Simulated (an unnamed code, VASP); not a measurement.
# One calculation of KGaH6, two programs

```
K Ga H
1.0
     4.83172    0.00000    0.00000
     0.00000    4.83172    0.00000
     0.00000    0.00000    4.83172
K Ga H
1 1 6
Direct
  0.00000 0.00000 0.00000
  0.50000 0.50000 0.50000
  0.00000 0.50000 0.75198
  0.50000 0.24802 0.00000
  0.75198 0.00000 0.50000
  0.00000 0.50000 0.24802
  0.50000 0.75198 0.00000
  0.24802 0.00000 0.50000
```

Change from the starting cell: species swapped into the Nb6PdRh type (Pm-3, No. 200).

Alike in both runs: task relaxation of cell and atoms; functional PBE; k mesh 4 × 4 × 4; occupations gaussian, width 0.1 eV; no spin polarisation.

|  | VASP | unnamed code |
| --- | --- | --- |
| version | VASP 6.6.1 | unnamed code |
| potentials or method | VASP PAW PBE potentials, release 64 (K_sv, Ga_d, H) | scalar-relativistic, plane waves, PAW |
| plane-wave cutoff (eV) | 600 | 420 |
| valence electrons in the cell | 28 | 28 |

|  | VASP | unnamed code | unnamed code less VASP |
| --- | --- | --- | --- |
| gap on the k mesh at the Fermi level, each at its own relaxed structure (eV) | none | none | - |
| relaxed volume (Å³/atom) | 15.81 | 15.66 | -0.151 |
| relaxed cell length with the largest relative difference (Å) | 5.019 | 5.003 | -0.0161 |
| energy change over the relaxation (meV/atom) | -912 | -912 | 0.0 |

A gap of «none» marks a metal or a gap that the smearing closes.

How long it took:

|  | VASP | unnamed code |
| --- | --- | --- |
| wall time | not given | 28 s |
| run on | 1 core | 1 thread |
| processor | Intel Xeon 6975P-C (Granite Rapids) | Arm Neoverse V2 |
| launch command | `mpirun -np 1 vasp_std > vasp.out` | `dft run input.yaml --threads 1 --pin off --max-ram 2048MiB --backend cpu --events-out ev --progress --plain --runs-dir out` |

Each run was timed once on a host shared with other jobs, which can slow it. The unnamed code's time covers its whole relaxation, of 15 steps. The unnamed code was a development build.
